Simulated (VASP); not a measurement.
Level of theory: PBEsol GGA, VASP's PBE PAW potentials (set 64) (plane waves; VASP 6.6.1).

VASP input:

POSCAR:
```
PtS
1
    3.4751849262     0.0000000000     0.0000000000
   -0.0000000000     3.4751849262     0.0000000000
    0.0000000000     0.0000000000     6.0660972352
Pt S
2 2
Direct
  0.5000000000   0.0000000000   0.5000000000
  0.0000000000   0.5000000000   0.0000000000
  0.0000000000   0.0000000000   0.7500000000
  0.0000000000   0.0000000000   0.2500000000
```

**KPOINTS**
```
Automatic mesh
0
Gamma
14 14 9
0 0 0
```

### INCAR
```
LASPH=.True.
NBANDS=60
LWAVE=.False.
ENCUT=400   ! plane-wave cut-off (eV)
LMAXMIX=6   ! l cut-off of mixed one-centre charges
LCHARG=.False.
SYSTEM=PtS
LOPTICS=.True.
NEDOS=1001   ! DOS grid
SIGMA=0.01   ! width (eV)
NELM=100
EDIFF=1E-7   ! SCF stop (eV)
GGA=PS   ! PBEsol
CSHIFT=0.1
ISMEAR=0   ! Gaussian
LREAL=.False.   ! projection in real space or not
PREC=Accurate
ALGO=Normal
```

POTCAR, in this order: Pt S (PBE.64 set). Program: vasp_std.

The resulting files:

File OUTCAR:
```
 ion  position               nearest neighbor table
   1  0.500  0.000  0.500-   3 2.31   4 2.31   3 2.31   4 2.31
   2  0.000  0.500  0.000-   3 2.31   4 2.31   3 2.31   4 2.31
   3  0.000  0.000  0.750-   1 2.31   2 2.31   2 2.31   1 2.31
   4  0.000  0.000  0.250-   1 2.31   2 2.31   2 2.31   1 2.31
  LATTYP: Found a simple tetragonal cell.
 ALAT       =     3.4751849262
 C/A-ratio  =     1.7455466008
 Subroutine PRICEL returns:
 Original cell was already a primitive cell.
 Subroutine GETGRP returns: Found 16 space group operations
The static configuration has the point symmetry D_2h.
 The point group associated with its full space group is D_4h.
The dynamic configuration has the point symmetry D_2h.
 Subroutine INISYM returns: Found 16 space group operations
 Subroutine IBZKPT returns following result:
 Found    180 irreducible k-points:

 Following reciprocal coordinates:
            Coordinates               Weight
  0.000000  0.000000  0.000000      1.000000
  0.071429  0.000000  0.000000      4.000000
  0.142857  0.000000  0.000000      4.000000
  0.214286  0.000000  0.000000      4.000000
  0.285714  0.000000  0.000000      4.000000
...
```

OSZICAR:
```
       N       E                     dE             d eps       ncg     rms          rms(c)
DAV:   1     0.167517080780E+03    0.16752E+03   -0.10452E+04 21608   0.395E+02
DAV:   2    -0.175272987818E+02   -0.18504E+03   -0.16178E+03 25764   0.131E+02
DAV:   3    -0.255763872705E+02   -0.80491E+01   -0.79239E+01 26264   0.270E+01
DAV:   4    -0.256294541524E+02   -0.53067E-01   -0.53041E-01 26756   0.213E+00
DAV:   5    -0.256301144680E+02   -0.66032E-03   -0.66026E-03 27048   0.248E-01    0.222E+01
DAV:   6    -0.246398697348E+02    0.99024E+00   -0.57065E-01 26112   0.569E+00    0.114E+01
DAV:   7    -0.245142918474E+02    0.12558E+00   -0.10113E-01 25056   0.164E+00    0.521E+00
DAV:   8    -0.244842675445E+02    0.30024E-01   -0.36275E-02 28208   0.821E-01    0.506E-01
DAV:   9    -0.244840564949E+02    0.21105E-03   -0.16257E-03 26520   0.117E-01    0.310E-01
DAV:  10    -0.244840300252E+02    0.26470E-04   -0.24960E-04 26152   0.591E-02    0.352E-02
DAV:  11    -0.244840187140E+02    0.11311E-04   -0.27242E-05 26392   0.176E-02    0.212E-02
DAV:  12    -0.244840208385E+02   -0.21245E-05   -0.18024E-06 26704   0.429E-03    0.478E-03
DAV:  13    -0.244840208465E+02   -0.80286E-08   -0.11261E-07 27064   0.105E-03
   1 F= -.24484021E+02 E0= -.24484021E+02  d E =-.421118E-35
 imaginary and real dielectric function
```

**OUTCAR**
```
------------------------ aborting loop because EDIFF is reached ----------------------------------------
  FORCE on cell =-STRESS in cart. coord.  units (eV):
  Direction    XX          YY          ZZ          XY          YZ          ZX
  --------------------------------------------------------------------------------------
  Total       -0.0505106     -0.0505106     -0.0187179      0.0000000      0.0000000      0.0000000
  in kB       -1.1046576     -1.1046576     -0.4093566      0.0000000      0.0000000      0.0000000
  external PRESSURE =      -0.8728906 kB  Pullay stress =       0.0000000 kB
  volume of cell :       73.26
      direct lattice vectors                 reciprocal lattice vectors
     3.475184926  0.000000000  0.000000000     0.287754471  0.000000000  0.000000000
     0.000000000  3.475184926  0.000000000     0.000000000  0.287754471  0.000000000
     0.000000000  0.000000000  6.066097235     0.000000000  0.000000000  0.164850638
 POSITION                                       TOTAL-FORCE (eV/Angst)
 -----------------------------------------------------------------------------------
      1.73759      0.00000      3.03305         0.000000      0.000000      0.000000
      0.00000      1.73759      0.00000         0.000000      0.000000      0.000000
      0.00000      0.00000      4.54957         0.000000     -0.000000      0.000000
      0.00000      0.00000      1.51652        -0.000000     -0.000000      0.000000
 -----------------------------------------------------------------------------------
    total drift:                                0.000000      0.000000     -0.000000
  FREE ENERGIE OF THE ION-ELECTRON SYSTEM (eV)
  ---------------------------------------------------
  free  energy   TOTEN  =       -24.4840208465 eV

  energy  without entropy=      -24.4840208465  energy(sigma->0) =      -24.48402085

 plasma frequency squared (from intraband transitions) (eV^2)
  --------------------------------------------------------------------------------------
       0.000      -0.000       0.000
      -0.000       0.000       0.000
       0.000       0.000       0.000

 plasma frequency squared (from interband transitions, int dw w eps(2)(w)) (eV^2)
  --------------------------------------------------------------------------------------
     592.859       0.000       0.000      -0.000       0.000       0.000
       0.000       0.000     592.859       0.000       0.000       0.000
       0.000       0.000       0.000       0.000     588.508       0.000
```
(Selected blocks of OUTCAR.)

The dielectric response may not be converged in the k-mesh; for small gaps it tends to come out too large.

The structure comes from a computed database's PtS entry (P4_2/mmc), a phase known from measurement. It was relaxed first.
